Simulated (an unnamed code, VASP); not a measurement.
TaBi in VASP and in the unnamed code

File INCAR:

```
PREC     = Accurate       # precision mode
ENCUT    = 600            # plane-wave cutoff, eV
EDIFF    = 1E-7           # SCF threshold, eV
ISMEAR   = 0              # smearing method
SIGMA    = 0.1            # smearing width, eV
LREAL    = False          # projectors in reciprocal space
LASPH    = True           # aspherical terms in the spheres
NELM     = 100            # most SCF steps
ALGO     = Normal         # electronic algorithm
ISIF     = 3              # what is computed and relaxed
LWAVE    = False          # write WAVECAR
LCHARG   = False          # write CHGCAR
GGA      = PE             # functional
IBRION   = 2              # ionic algorithm
NSW      = 100            # ionic steps
EDIFFG   = -0.05          # ionic threshold
```

File KPOINTS:

```
Automatic mesh
0
Gamma
  6 6 6
```

POSCAR

```
TaBi
1.0
    0.0000000000      2.7359560166      2.7359560166
    2.7359560166      0.0000000000      2.7359560166
    2.7359560166      2.7359560166      0.0000000000
Ta Bi
1 1
Direct
    0.5000000000      0.5000000000      0.5000000000
    0.0000000000      0.0000000000      0.0000000000
```

Input for the unnamed code:

```yaml
crystal:
  lattice:
    - [0.0, 2.7359560166, 2.7359560166]
    - [2.7359560166, 0.0, 2.7359560166]
    - [2.7359560166, 2.7359560166, 0.0]
  atoms:
    - { symbol: Ta, position: [0.5, 0.5, 0.5] }
    - { symbol: Bi, position: [0.0, 0.0, 0.0] }
basis:
  ecutwfc: 420
kpoints:
  mp_grid: { grid: [6, 6, 6] }
hamiltonian:
  xc: pbe
scf:
  occupations: { method: gaussian, width: 0.1 }
output:
  forces: true
  stress: true
  eigenvalues: true
relax:
  adjacent_minimum: "off"
  f_tol: 0.05
  max_steps: 80
  cell: { stress_tol: 0.5 }
```

The cell comes from a database or a generator and needn't be the stable form of this composition.

Alike in both runs: task relaxation of cell and atoms; functional PBE; k mesh 6 × 6 × 6; occupations gaussian, width 0.1 eV; no spin polarisation.

|  | VASP | unnamed code |
| --- | --- | --- |
| version | VASP 6.6.1 | unnamed code |
| potentials or method | VASP PAW PBE potentials, release 64 (Ta_pv, Bi_d) | scalar-relativistic, plane waves, PAW |
| plane-wave cutoff (eV) | 600 | 420 |
| valence electrons in the cell | 26 | 28 |

VASP gave:

* gap on the k mesh at the Fermi level, each at its own relaxed structure (eV): none
* relaxed volume (Å³/atom): 24.83
* relaxed cell length with the largest relative difference (Å): 4.126
* energy change over the relaxation (meV/atom): -316

**Question.** Which values does the unnamed code return?

**Answer.** gap on the k mesh at the Fermi level, each at its own relaxed structure (eV): none; relaxed volume (Å³/atom): 24.77; relaxed cell length with the largest relative difference (Å): 4.122; energy change over the relaxation (meV/atom): -315.

A gap of «none» marks a metal or a gap that the smearing closes. The two sets of potentials don't hold the same shells in valence.

Caveats: the volume moved by over 15 % (VASP); spin-orbit coupling is left out, which moves the levels of the heavy elements.
